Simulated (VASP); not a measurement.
All values below come from PBE GGA, VASP's PBE PAW potentials (set 64) (plane waves; VASP 6.6.1).

Input for VASP

### INCAR
```
SYSTEM = Cu3N
PREC = Accurate
ENCUT = 500
EDIFF = 1E-6
NELM = 100
ALGO = Normal
LREAL = .FALSE.
LASPH = .TRUE.
ISMEAR = 0
SIGMA = 0.05
GGA = PE
LMAXMIX = 4
LWAVE = .FALSE.
LCHARG = .FALSE.
ICHARG = 11
```

KPOINTS:
```
k-points along high-symmetry lines
15
Line-mode
Reciprocal
  0.000000   0.000000   0.000000 ! GAMMA
  0.000000   0.500000   0.000000 ! X

  0.000000   0.500000   0.000000 ! X
  0.500000   0.500000   0.000000 ! M

  0.500000   0.500000   0.000000 ! M
  0.000000   0.000000   0.000000 ! GAMMA

  0.000000   0.000000   0.000000 ! GAMMA
  0.500000   0.500000   0.500000 ! R

  0.500000   0.500000   0.500000 ! R
  0.000000   0.500000   0.000000 ! X

  0.500000   0.500000   0.500000 ! R
  0.500000   0.500000   0.000000 ! M
```

File POSCAR:
```
Cu3N
1
    3.8307270744     0.0000000000     0.0000000000
    0.0000000000     3.8307270744     0.0000000000
    0.0000000000     0.0000000000     3.8307270744
N Cu
1 3
Direct
  0.0000000000   0.0000000000   0.0000000000
  0.5000000000   0.0000000000   0.0000000000
  0.0000000000   0.0000000000   0.5000000000
  0.0000000000   0.5000000000   0.0000000000
```

POTCAR, in this order: N Cu (PBE.64 set). Program: vasp_std. Read from the step before: CHGCAR.

The resulting files:

### OSZICAR
```
       N       E                     dE             d eps       ncg     rms          rms(c)
DAV:   1     0.273312157154E+03    0.27331E+03   -0.17726E+04  4140   0.258E+03
DAV:   2     0.115756605545E+02   -0.26174E+03   -0.25578E+03  4140   0.404E+02
DAV:   3    -0.164996753765E+02   -0.28075E+02   -0.26964E+02  5911   0.162E+02
DAV:   4    -0.174932439042E+02   -0.99357E+00   -0.99043E+00  5489   0.320E+01
DAV:   5    -0.175087895930E+02   -0.15546E-01   -0.15543E-01  5649   0.338E+00
DAV:   6    -0.175091542701E+02   -0.36468E-03   -0.36467E-03  5724   0.408E-01
DAV:   7    -0.175091649709E+02   -0.10701E-04   -0.10700E-04  5290   0.609E-02
DAV:   8    -0.175091655143E+02   -0.54338E-06   -0.54324E-06  4004   0.120E-02
   1 F= -.17509166E+02 E0= -.17509164E+02  d E =-.358420E-05
```

File OUTCAR:
```
 val. band max:        4.7614061996   @ k =   0.5000   0.5000   0.5000

 cond. band min:       5.0251883360   @ k =   0.5000   0.5000   0.0000



 k-point     1 :       0.0000    0.0000    0.0000
  band No.  band energies     occupation
      1     -11.9331      2.00000
      2      -0.3761      2.00000
      3       0.0823      2.00000
      4       0.0823      2.00000
      5       0.0823      2.00000
      6       0.9875      2.00000
      7       0.9875      2.00000
      8       0.9875      2.00000
      9       1.3876      2.00000
     10       1.3876      2.00000
     11       2.2759      2.00000
     12       2.2759      2.00000
     13       2.4631      2.00000
     14       2.4631      2.00000
     15       2.4631      2.00000
     16       2.9756      2.00000
     17       2.9756      2.00000
     18       2.9756      2.00000
     19       3.0156      2.00000
     20       5.7229      0.00000
     21      10.0072      0.00000
     22      10.0072      0.00000
     23      11.3613      0.00000

 k-point     2 :       0.0000    0.0357    0.0000
  band No.  band energies     occupation
      1     -11.9285      2.00000
      2      -0.3847      2.00000
      3       0.0470      2.00000
      4       0.0660      2.00000
      5       0.0660      2.00000
      6       0.9888      2.00000
      7       1.0036      2.00000
      8       1.0036      2.00000
      9       1.3890      2.00000
     10       1.3929      2.00000
     11       2.2760      2.00000
     12       2.3006      2.00000
     13       2.4617      2.00000
     14       2.4632      2.00000
     15       2.4632      2.00000
     16       2.9756      2.00000
     17       2.9792      2.00000
     18       2.9792      2.00000
     19       3.0125      2.00000
     20       5.7388      0.00000
     21       9.9212      0.00000
     22      10.0149      0.00000
     23      11.3680      0.00000

 k-point     3 :       0.0000    0.0714    0.0000
  band No.  band energies     occupation
...
```

The density is held fixed in this step, so its total energy and stress have no physical meaning.

The structure was generated: Cu3N was put into the ReO3 type (Pm-3m), which need not be its known phase. It was relaxed first, which changed the volume by +26 %.
